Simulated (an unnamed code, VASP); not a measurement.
## GeCl2: VASP beside the unnamed code

Wanted: the spread between two codes on one cell, functional and k mesh. The cell is generated by rule, not measured, and may not be a known phase. The cell is taken from a series of runs on this material, whose earlier steps may have relaxed, scaled, displaced or heated it; both programs get it as it stands.

Method: plane waves, with VASP 6.6.1 beside it; r2SCAN, in the unnamed code.

The structure was built from a prototype and need not be the compound's stable phase.

## (1) Set-up

The structure is tetragonal, space group P4_12_12 (No. 92). The conventional cell has a = 6.321 Å, b = 6.321 Å, c = 7.890 Å, α = 90.00°, β = 90.00°, γ = 90.00°. Nearest to Ge lie 6 Cl at 2.57 to 2.77 Å. Nearest to Cl lie 3 Ge at 2.57 to 2.77 Å. Farther neighbours and most contacts between anions are not listed.

## (2) the unnamed code: single point, r2SCAN, pair 1

The unnamed code runs on its default PAW (the set named soft_2) files.

A single point takes one fixed geometry, so differences don't come from the geometry; what else differs is listed under the comparison.

input.yaml reads:

```yaml
crystal:
  lattice:
    - [6.3207850091, 0.0, 0.0]
    - [0.0, 6.3207850091, 0.0]
    - [0.0, 0.0, 7.8904741693]
  atoms:
    - { symbol: Ge, position: [-0.006956175, 0.006956175, 0.0] }
    - { symbol: Ge, position: [0.006956175, -0.006956175, 0.5] }
    - { symbol: Ge, position: [0.493043825, 0.493043825, 0.25] }
    - { symbol: Ge, position: [0.506956175, 0.506956175, 0.75] }
    - { symbol: Cl, position: [0.2960829436, 0.3012048765, 0.0097148394] }
    - { symbol: Cl, position: [0.3012048765, 0.2960829436, 0.4902851606] }
    - { symbol: Cl, position: [0.6987951235, 0.7039170564, -0.0097148394] }
    - { symbol: Cl, position: [0.7039170564, 0.6987951235, 0.5097148394] }
    - { symbol: Cl, position: [0.7960829436, 0.1987951235, 0.2402851606] }
    - { symbol: Cl, position: [0.8012048765, 0.2039170564, 0.7597148394] }
    - { symbol: Cl, position: [0.1987951235, 0.7960829436, 0.2597148394] }
    - { symbol: Cl, position: [0.2039170564, 0.8012048765, 0.7402851606] }
kpoints:
  mp_grid: { grid: [4, 4, 4] }
hamiltonian:
  xc: r2scan
scf:
  occupations: { method: gaussian, width: 0.02 }
output:
  forces: true
  stress: true
  eigenvalues: true
```

Run with:

```sh
> dft run input.yaml --threads 8 --pin off --max-ram 14336MiB --backend cpu --events-out ev --progress --plain --runs-dir out
```

Numbers of over 12 decimals in the logs are rounded to 6 here.

Output:

```text
Engine: dft, aarch64-unknown-linux-gnu
Pseudopotentials: kind: paw
Pseudopotential: Ge, paw, valence charge 14, recommended cutoff 500 eV (meta_gga), Ge.paw
Pseudopotential: Cl, paw, valence charge 7, recommended cutoff 500 eV (meta_gga), Cl.paw
Functional definition: r2SCAN
  parameter k0 = 0.174
  parameter k1 = 0.065
  parameter a1 = 4.9479
  exchange = r2scan_x(k0 = k0, k1 = k1, a1 = a1)
  correlation = r2scan_c
Crystal: 12 atoms, lattice volume = 315.243 Å³
Basis set: ecut = 500 eV, 8073 PW (Γ), exchange–correlation on 192×192×240 points (64 copies of the dense FFT grid, shifted against one another)
Bands: 68, of which v1, the nominal top of the filled ones, is band 56 counted from 1 (55 counted from 0)
Symmetry: 8 space group operations
Space group: P41212 (ITA 92), of the structure as read, at distance tolerance 6.8e-5 Å
k-points: 18 of 64
Non-local potential: Ge, projectors of the file, l = 0: 2, l = 1: 2, l = 2: 3, l = 3: 1
Non-local potential: Cl, projectors of the file, l = 0: 2, l = 1: 2, l = 2: 2
PAW form: soft (Blöchl's): semilocal exchange-correlation on the pseudo side does not see the compensation charge
PAW frozen core: Ge, regenerated for the run's functional (the file was generated under x = pbe(κ = 0.804, μ = 0.219515), c = pbe(β = 0.066725))
PAW frozen core: Cl, regenerated for the run's functional (the file was generated under x = pbe(κ = 0.804, μ = 0.219515), c = pbe(β = 0.066725))
PAW one-centre angular grid: Ge, 590 points (default); XC on 160 Gauss nodes
PAW one-centre angular grid: Cl, 302 points (default); XC on 160 Gauss nodes
Initial density: superposition of atomic densities (neutral atoms: chi_scale 0, normalization atom), corrected by the library's trained network
Initial wavefunctions: pseudopotential atomic-orbital guess
Functional: x = r2scan, c = r2scan; τ floored in thin density (d = 2e-4 eV/Å³)
SCF iter   1: F=—  HF=-25889.453241 eV  |F-HF|=—  |Δ(HF+E_count)|=         —  Δρ=4.78e-3  dr2=3.80e-2  dr2_τ=1.62e-2  ethr=1.77e-3  ⟨swp⟩=6.4  Hψ=4644  notcnv=0  defer=3
preconditioner: auto → Resta (q_TF=auto, 2.296 Å⁻¹)  ε∞=3.9  [insulator: Δε(μ)=2.175 eV  Ē_g=10.461 eV  σ=0.020 eV  W_gap=1.00  n_scr=64 (ndim 8)  ℏωp=17.7 eV  f_vac=0.108  D(μ)=0.00/eV (n_scr^D=0)  ε∞_Penn≈3.9]
SCF iter   2: F=—  HF=-25889.488282 eV  |F-HF|=—  |Δ(HF+E_count)|=   3.50e-2  Δρ=2.33e-3  dr2=1.34e-2  dr2_τ=2.68e-4  ethr=3.40e-5  ⟨swp⟩=2.0  Hψ=2524  notcnv=0  defer=122
SCF iter   3: F=—  HF=-25889.487957 eV  |F-HF|=—  |Δ(HF+E_count)|=   3.26e-4  Δρ=1.02e-3  dr2=2.63e-3  dr2_τ=5.85e-5  ethr=1.20e-5  ⟨swp⟩=2.2  Hψ=1674  notcnv=0  defer=68
automatic band count: iteration 3 solves 65 bands in place of 68: the levels show a gap, and the empty bands left out lie too high to hold charge; the band table lists the bands solved (type scf.n_extra_bands for more)
SCF iter   4: F=—  HF=-25889.488026 eV  |F-HF|=—  |Δ(HF+E_count)|=   6.93e-5  Δρ=1.27e-4  dr2=3.56e-5  dr2_τ=2.53e-6  ethr=2.35e-6  ⟨swp⟩=2.0  Hψ=1606  notcnv=0  defer=68
SCF iter   5: F=—  HF=-25889.488183 eV  |F-HF|=—  |Δ(HF+E_count)|=   1.56e-4  Δρ=3.32e-5  dr2=5.26e-6  dr2_τ=5.02e-7  ethr=3.18e-8  ⟨swp⟩=2.0  Hψ=1750  notcnv=0  defer=68
SCF iter   6: F=—  HF=-25889.488185 eV  |F-HF|=—  |Δ(HF+E_count)|=   2.65e-6  Δρ=7.99e-6  dr2=4.02e-7  dr2_τ=1.85e-8  ethr=4.69e-9  ⟨swp⟩=2.0  Hψ=1614  notcnv=0  defer=68
SCF iter   7: F=-25889.488186 eV  HF=-25889.488186 eV  |F-HF|=2.50e-8  |Δ(HF+E_count)|=   2.71e-7  Δρ=2.70e-6  dr2=3.04e-8  dr2_τ=1.73e-9  ethr=8.93e-11  ⟨swp⟩=9.4  Hψ=4862  notcnv=0
SCF 1 converged in 7 iterations: F = -25889.488186 eV  dr2 = 3.04e-8
  greatest PAW one-centre occupation: 0.998 electrons in one spin orbital (limit 2), on the Ge atom at site 2 (counted from 0), in its partial waves of l = 2
SCF converged after 7 iterations
Free energy (F): -25889.488186 eV
Harris-Foulkes:  -25889.488186 eV  (|F-HF|=2.50e-8)
Internal energy: -25889.488186 eV  (E = F + TS)
E sigma→0 (E₀):  -25889.488186 eV
Fermi energy:    4.410173 eV
--- Per-component energies (eV) ---
  E_band       = -1091.599419
  E_kinetic    = 1711.517792
  E_local      = -13311.280744  (includes V_loc(G=0)·N_el)
  E_nonlocal   = 1876.540644
  E_hartree    = 5549.734470
  E_xc         = -1102.414085
  E_vxc        = -1340.272908  (∫ρ·V_xc dr)
  E_paw        = -13433.572201  (= ΣΔE_a)
  E_vpaw       = -1199.923755  (= ΣTr[D̂ρ^β])
  E_aug_tail   = 0.000359  (compensation charges beyond the density's cutoff)
  E_vtau       = 72.348334  (kinetic-family band-sum trace: ∫τ·v_τ [+ j·A + Jᵃ·Aᵃ] dr)
  E_ewald      = -7174.580102
  E_core_change = -5.434317  (= ΣΔE_core)
  E_smearing   = -0.000000  (= −TS)
  E_closure    = -0.000000  (closes the sum)
  Σ components = -25889.488186   (vs F -25889.488186, Δ=0.00e0)
--- Forces (eV/Å), atoms counted from 1 ---
  atom   1  Ge    -0.11329544     0.11329544     0.00000000
  atom   2  Ge     0.11329544    -0.11329544    -0.00000000
  atom   3  Ge    -0.11329544    -0.11329544     0.00000000
  atom   4  Ge     0.11329544     0.11329544     0.00000000
  atom   5  Cl    -0.02336232     0.02223225     0.09410274
  atom   6  Cl     0.02223225    -0.02336232    -0.09410274
  atom   7  Cl    -0.02223225     0.02336232    -0.09410274
  atom   8  Cl     0.02336232    -0.02223225     0.09410274
  atom   9  Cl    -0.02336232    -0.02223225    -0.09410274
  atom  10  Cl     0.02223225     0.02336232     0.09410274
  atom  11  Cl    -0.02223225    -0.02336232     0.09410274
  atom  12  Cl     0.02336232     0.02223225    -0.09410274
  max |Σ_I F_I| component: 2.78e-17 eV/Å
--- Stress (GPa, compression-positive) ---
        0.184285       0.000000       0.000000
        0.000000       0.184285       0.000000
        0.000000       0.000000       0.303661
  P = ⅓ Tr σ = 0.2241 GPa (2.241 kbar)
--- Band table (eV; the first three rows and the last of 18) ---
  k-point 0: bands = [... 52 lower, 1.6096, 2.3365, 2.3365, 3.1816, 5.7277, 5.7277, 6.3143, 7.4758, ... 5 higher]
  k-point 1: bands = [... 52 lower, 1.5498, 1.8890, 2.8967, 3.3055, 6.0891, 6.1076, 6.3236, 7.2162, ... 5 higher]
  k-point 2: bands = [... 52 lower, 1.5685, 1.5685, 3.3009, 3.3009, 6.5051, 6.5051, 6.8241, 6.8241, ... 5 higher]
  k-point 17: bands = [... 52 lower, 2.1828, 2.1828, 2.1828, 2.1828, 7.1431, 7.1431, 7.1431, 7.1431, ... 5 higher]
```

Wall time 14 s (8 threads of Arm Neoverse N1, shared host); peak memory 1.7 GiB.

The run ends at a pressure of 0.22 GPa, with forces up to 0.16 eV/Å.

## (3) VASP: single point, r2SCAN, pair 1

The same cell, functional, mesh and smearing now go to VASP, with its own data sets.

Lines of VASP's logs that name or quote its potential files are left out.

INCAR reads:

```
SYSTEM = GeCl2
PREC = Accurate
ENCUT = 550
EDIFF = 1E-06
NELM = 120
ISMEAR = 0
SIGMA = 0.02
LREAL = .FALSE.
ALGO = Normal
METAGGA = R2SCAN
LASPH = .TRUE.
NBANDS = 69
LORBIT = 11
LWAVE = .FALSE.
LCHARG = .FALSE.
ISIF = 2
GGA_COMPAT = .FALSE.
EFERMI = MIDGAP
LMIXTAU = .TRUE.
KPAR = 2
```

POSCAR reads:

```
GeCl2
1.0
    6.3207850091      0.0000000000      0.0000000000
    0.0000000000      6.3207850091      0.0000000000
    0.0000000000      0.0000000000      7.8904741693
Ge Cl
4 8
Direct
    0.9930438250      0.0069561750      0.0000000000
    0.0069561750      0.9930438250      0.5000000000
    0.4930438250      0.4930438250      0.2500000000
    0.5069561750      0.5069561750      0.7500000000
    0.2960829436      0.3012048765      0.0097148394
    0.3012048765      0.2960829436      0.4902851606
    0.6987951235      0.7039170564      0.9902851606
    0.7039170564      0.6987951235      0.5097148394
    0.7960829436      0.1987951235      0.2402851606
    0.8012048765      0.2039170564      0.7597148394
    0.1987951235      0.7960829436      0.2597148394
    0.2039170564      0.8012048765      0.7402851606
```

KPOINTS reads:

```
Automatic mesh
0
Gamma
4 4 4
0 0 0
```

Potentials, in the order of the species: Ge_d and Cl (PBE family, release 64).

Run with:

```sh
> mpirun -np 2 vasp_std
```

Output:

```text
[banner, memory and clock lines left out]
running    2 mpi-ranks, on    1 nodes
 distrk:  each k-point on    1 cores,    2 groups
 distr:  one band on    1 cores,    1 groups

 POSCAR found type information on POSCAR GeCl
 POSCAR found :  2 types and      12 ions
|                                                                             |
|               ----> ADVICE to this user running VASP <----                  |
|                                                                             |
|     You enforced a specific xc type in the INCAR file but a different       |
|     [... a line on the potential file left out ...]
|     I HOPE YOU KNOW WHAT YOU ARE DOING!                                     |
|                                                                             |

 LDA part: xc-table for (None), standard interpolation
 POSCAR, INCAR and KPOINTS ok, starting setup
 FFT: planning ... GRIDC
 FFT: planning ... GRID_SOFT
 FFT: planning ... GRID
 WAVECAR not read
 entering main loop
       N       E                     dE             d eps       ncg     rms          rms(c)
DAV:   1     0.150002345996E+04    0.15000E+04   -0.50106E+04  3422   0.299E+03
DAV:   2     0.231847641257E+03   -0.12682E+04   -0.11980E+04  2556   0.981E+02
DAV:   3    -0.101923785460E+03   -0.33377E+03   -0.31847E+03  2921   0.248E+02
DAV:   4    -0.134481653661E+03   -0.32558E+02   -0.31913E+02  3000   0.903E+01
DAV:   5    -0.135761442701E+03   -0.12798E+01   -0.12704E+01  2955   0.176E+01    0.122E+01
DAV:   6    -0.125033973840E+03    0.10727E+02   -0.54170E+00  3324   0.141E+01    0.904E+00
DAV:   7    -0.109473384102E+03    0.15561E+02   -0.46522E+00  2936   0.738E+00    0.212E+00
DAV:   8    -0.112937024704E+03   -0.34636E+01   -0.20599E+00  2814   0.584E+00    0.178E+00
DAV:   9    -0.113364568481E+03   -0.42754E+00   -0.34376E-01  2979   0.277E+00    0.150E+00
DAV:  10    -0.113124411872E+03    0.24016E+00   -0.49709E-01  2782   0.411E+00    0.891E-01
DAV:  11    -0.113392376491E+03   -0.26796E+00   -0.49302E-01  2494   0.415E+00    0.428E-01
DAV:  12    -0.113389401252E+03    0.29752E-02   -0.17872E-02  2994   0.685E-01    0.355E-01
DAV:  13    -0.113414724743E+03   -0.25323E-01   -0.78392E-03  2544   0.539E-01    0.196E-01
DAV:  14    -0.113409768736E+03    0.49560E-02   -0.39103E-03  2616   0.408E-01    0.106E-01
DAV:  15    -0.113417550613E+03   -0.77819E-02   -0.19980E-03  2678   0.228E-01    0.125E-01
DAV:  16    -0.113417902198E+03   -0.35159E-03   -0.18440E-04  2655   0.754E-02    0.105E-01
DAV:  17    -0.113417920476E+03   -0.18277E-04   -0.16692E-04  2573   0.773E-02    0.587E-02
DAV:  18    -0.113418120093E+03   -0.19962E-03   -0.51151E-05  2276   0.400E-02    0.249E-02
DAV:  19    -0.113418082659E+03    0.37434E-04   -0.11636E-05  2412   0.172E-02    0.219E-02
DAV:  20    -0.113418131837E+03   -0.49178E-04   -0.77863E-06  2281   0.194E-02    0.105E-02
DAV:  21    -0.113418142868E+03   -0.11031E-04   -0.54882E-06  2271   0.151E-02    0.330E-03
DAV:  22    -0.113418141095E+03    0.17722E-05   -0.10591E-06  1564   0.626E-03    0.238E-03
DAV:  23    -0.113418142740E+03   -0.16451E-05   -0.83838E-07  1551   0.569E-03    0.144E-03
DAV:  24    -0.113418142720E+03    0.20553E-07   -0.13293E-07  1457   0.218E-03
   1 F= -.11341814E+03 E0= -.11341814E+03  d E =0.000000E+00
```

OUTCAR, selected parts (step 3):

```text
ion  position               nearest neighbor table
   1  0.993  0.007  0.000-   9 2.57  10 2.57   5 2.67   7 2.67  11 2.77  12 2.77
   2  0.007  0.993  0.500-  11 2.57  12 2.57   6 2.67   8 2.67   9 2.77  10 2.77
   3  0.493  0.493  0.250-   5 2.57   6 2.57   9 2.67  11 2.67   7 2.77   8 2.77
   4  0.507  0.507  0.750-   7 2.57   8 2.57  10 2.67  12 2.67   5 2.77   6 2.77
   5  0.296  0.301  0.010-   3 2.57   1 2.67   4 2.77
   6  0.301  0.296  0.490-   3 2.57   2 2.67   4 2.77
   7  0.699  0.704  0.990-   4 2.57   1 2.67   3 2.77
   8  0.704  0.699  0.510-   4 2.57   2 2.67   3 2.77
   9  0.796  0.199  0.240-   1 2.57   3 2.67   2 2.77
  10  0.801  0.204  0.760-   1 2.57   4 2.67   2 2.77
  11  0.199  0.796  0.260-   2 2.57   3 2.67   1 2.77
  12  0.204  0.801  0.740-   2 2.57   4 2.67   1 2.77

  LATTYP: Found a simple tetragonal cell.
 ALAT       =     6.3207850091
 C/A-ratio  =     1.2483376919

 Subroutine GETGRP returns: Found  8 space group operations
 (whereof  2 operations were pure point group operations)

The static configuration has the point symmetry C_2 .
 The point group associated with its full space group is D_4 .

 Found     18 irreducible k-points:

   k-points           NKPTS =     18   k-points in BZ     NKDIM =     18   number of bands    NBANDS=     69

   dimension x,y,z NGX =    48 NGY =   48 NGZ =   60
   dimension x,y,z NGXF=    96 NGYF=   96 NGZF=  120

   ENCUT  =  550.0 eV  40.42 Ry    6.36 a.u.  12.09 12.09 15.09*2*pi/ulx,y,z

   NELECT =     112.0000    total number of electrons

 k-points in reciprocal lattice and weights: Automatic mesh
   0.00000000  0.00000000  0.00000000       0.016
   0.25000000  0.00000000  0.00000000       0.062
   0.50000000  0.00000000  0.00000000       0.031
   0.25000000  0.25000000  0.00000000       0.062
   0.50000000  0.25000000  0.00000000       0.062
   0.50000000  0.50000000  0.00000000       0.016
   0.00000000  0.00000000  0.25000000       0.031
   0.25000000  0.00000000  0.25000000       0.125
   0.50000000  0.00000000  0.25000000       0.062
[...]
0.50000000  0.25000000  0.50000000       0.062
   0.50000000  0.50000000  0.50000000       0.016

 average (electrostatic) potential at core
       1 -82.8196       2 -82.8196       3 -82.8196       4 -82.8196       5 -96.8506
       6 -96.8506       7 -96.8506       8 -96.8506       9 -96.8506      10 -96.8506
      11 -96.8506      12 -96.8506

 E-fermi :   2.6054

 k-point     1 :       0.0000    0.0000    0.0000
  band No.  band energies     occupation
    ...
     52      -0.6004      2.00000
     53      -0.2048      2.00000
     54       0.5268      2.00000
     55       0.5268      2.00000
     56       1.3738      2.00000
     57       3.9233      0.00000
     58       3.9233      0.00000
     59       4.5202      0.00000
     60       5.6745      0.00000
     61       5.8467      0.00000
    ...

 k-point     2 :       0.2500    0.0000    0.0000
  band No.  band energies     occupation
    ...
     52      -0.5914      2.00000
     53      -0.3198      2.00000
     54       0.6174      2.00000
     55       0.6259      2.00000
     56       0.9857      2.00000
     57       4.1846      0.00000
     58       4.2102      0.00000
     59       4.3598      0.00000
     60       4.4456      0.00000
     61       4.9395      0.00000
    ...

 k-point     3 :       0.5000    0.0000    0.0000
  band No.  band energies     occupation
    ...
     52      -0.5917      2.00000
     53       0.0597      2.00000
     54       0.0597      2.00000
     55       0.7321      2.00000
     56       0.7321      2.00000
     57       3.7140      0.00000
     58       3.7140      0.00000
     59       4.6419      0.00000
     60       4.6419      0.00000
     61       5.5197      0.00000
    ...

  Total        0.1984194      0.1984194      0.3604562     -0.0000000      0.0000000      0.0000000
  in kB        1.0084387      1.0084387      1.8319681     -0.0000000      0.0000000      0.0000000
  external PRESSURE =       1.2829485 kB  Pullay stress =       0.0000000 kB

  energy-cutoff  :      550.00
  volume of cell :      315.24
      direct lattice vectors                 reciprocal lattice vectors
     6.320785009  0.000000000  0.000000000     0.158208197  0.000000000  0.000000000
     0.000000000  6.320785009  0.000000000     0.000000000  0.158208197  0.000000000
     0.000000000  0.000000000  7.890474169     0.000000000  0.000000000  0.126735096

 POSITION                                       TOTAL-FORCE (eV/Angst)
 -----------------------------------------------------------------------------------
      6.27682      0.04397      0.00000        -0.110740      0.110740      0.000000
      0.04397      6.27682      3.94524         0.110740     -0.110740      0.000000
      3.11642      3.11642      1.97262        -0.110740     -0.110740      0.000000
      3.20436      3.20436      5.91786         0.110740      0.110740      0.000000
      1.87148      1.90385      0.07665        -0.022703      0.022948      0.094325
      1.90385      1.87148      3.86858         0.022948     -0.022703     -0.094325
      4.41693      4.44931      7.81382        -0.022948      0.022703     -0.094325
      4.44931      4.41693      4.02189         0.022703     -0.022948      0.094325
      5.03187      1.25654      1.89596        -0.022703     -0.022948     -0.094325
      5.06424      1.28892      5.99451         0.022948      0.022703      0.094325
      1.25654      5.03187      2.04927        -0.022948     -0.022703      0.094325
      1.28892      5.06424      5.84120         0.022703      0.022948     -0.094325
 -----------------------------------------------------------------------------------
    total drift:                                0.000000     -0.000000     -0.000000

  FREE ENERGIE OF THE ION-ELECTRON SYSTEM (eV)
  ---------------------------------------------------
  free  energy   TOTEN  =      -113.4181427198 eV

  energy  without entropy=     -113.4181427198  energy(sigma->0) =     -113.41814272

 total charge
# of ion       s       p       d       tot
------------------------------------------
    1        1.418   0.512  10.026  11.956
    2        1.418   0.512  10.026  11.956
    3        1.418   0.512  10.026  11.956
    4        1.418   0.512  10.026  11.956
    5        1.614   3.521   0.000   5.135
    6        1.614   3.521   0.000   5.135
    7        1.614   3.521   0.000   5.135
    8        1.614   3.521   0.000   5.135
    9        1.614   3.521   0.000   5.135
   10        1.614   3.521   0.000   5.135
   11        1.614   3.521   0.000   5.135
   12        1.614   3.521   0.000   5.135
--------------------------------------------------
tot         18.584  30.220  40.103  88.907

[... 3 further parts left out ...]
```

The run ends at a pressure of 0.13 GPa, with forces up to 0.16 eV/Å.

## (4) Side by side

Known differences besides the potentials themselves: VASP keeps PBE cores, the unnamed code makes them for the functional; the cutoff is 500 eV in the unnamed code and 550 eV in VASP. Total energies have different zeros and are not compared.

The two programs side by side:

| quantity | unnamed code | VASP | difference |
| --- | --- | --- | --- |
| pressure (GPa) | 0.22 | 0.13 | +0.10 |
| gap on the k mesh (eV) | 2.209 | 2.217 | -0.008 |

Forces on 7 of the 12 atoms, those with the largest forces and the largest differences (eV/Å; atoms numbered as in POSCAR):

| atom | unnamed code x, y, z | VASP x, y, z |
| --- | --- | --- |
| Ge1 | -0.113, 0.113, 0.000 | -0.111, 0.111, 0.000 |
| Ge2 | 0.113, -0.113, 0.000 | 0.111, -0.111, 0.000 |
| Ge3 | -0.113, -0.113, 0.000 | -0.111, -0.111, 0.000 |
| Ge4 | 0.113, 0.113, 0.000 | 0.111, 0.111, 0.000 |
| Cl5 | -0.023, 0.022, 0.094 | -0.023, 0.023, 0.094 |
| Cl6 | 0.022, -0.023, -0.094 | 0.023, -0.023, -0.094 |
| Cl7 | -0.022, 0.023, -0.094 | -0.023, 0.023, -0.094 |

The forces differ by 1.3 meV/Å r.m.s., which is 1.8 % of the r.m.s. force of 0.070 eV/Å (both taken over all components). A gap on the mesh is an upper bound, since the band edges may lie between its points.

(Part 1 of 2 ends here.)

[Lines on the potential files, build, host, timing and source positions are cut from VASP's logs without a mark.]

[Logs are printed without paths, hosts, clocks, repeated set-up lines and the standing remarks that a program may print on its own settings, such as how far it seeks lower states.]

[Hosts, paths, dates, database ids (printed as entryN), source tags and the programs' standing remarks are cut or masked in the printed files.]

[VASP runs that did not converge can be left out without a line of their own.]
